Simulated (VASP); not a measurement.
Here is a VASP 6.6.1 calculation.

The input INCAR:

```
PREC     = Accurate       # precision mode
ENCUT    = 520            # plane-wave cutoff, eV
EDIFF    = 1E-7           # SCF threshold, eV
ISMEAR   = 0              # smearing method
SIGMA    = 0.01           # smearing width, eV
LREAL    = F              # projectors in reciprocal space
LASPH    = T              # aspherical terms in the spheres
NELM     = 100            # most SCF steps
ALGO     = Normal         # electronic algorithm
ISIF     = 2              # what is computed and relaxed
LWAVE    = F              # write WAVECAR
LCHARG   = T              # write CHGCAR
GGA      = PE             # functional
LELF     = T              # ELF
LVHAR    = T            
LVACPOTAV= T            
NBANDS   = 21             # bands
```

Contents of KPOINTS:

```
Automatic mesh
0
Gamma
  1 1 1
```

The input POSCAR:

```
GeClF
1.0
   11.0000000000      0.0000000000      0.0000000000
    0.0000000000     12.0000000000      0.0000000000
    0.0000000000      0.0000000000     10.0000000000
F Ge Cl
1 1 1
Direct
    0.5167272700      0.6241583300      0.5342250000
    0.4373454500      0.5089000000      0.4725750000
    0.5650181800      0.3793416700      0.5327050000
```

Potentials or basis: VASP PAW PBE potentials, release 64 (F, Ge_d, Cl).

Command:

```console
$ cat potpaw_PBE.64/F/POTCAR potpaw_PBE.64/Ge_d/POTCAR potpaw_PBE.64/Cl/POTCAR > POTCAR
$ mpirun -np 1 vasp_gam > vasp.out
```

**Question.** What does it give for the largest force?

**Answer.** 0.787 eV/Å.

**Question.** Estimate the gap between the frontier levels.

**Answer.** 3.75 eV.

Forces on the atoms (eV/Å):
```
F    0.364  0.646  0.266
Ge  -0.571 -0.374 -0.352
Cl   0.208 -0.272  0.086
```

As with any semilocal functional, this PBE gap is likely too small.

Run time: the PBE single point behind this (3 atoms in its input) took 2.9 min of wall time on one MPI rank of AMD EPYC 7R13 (Zen 3). The host was shared, so the time is rough.
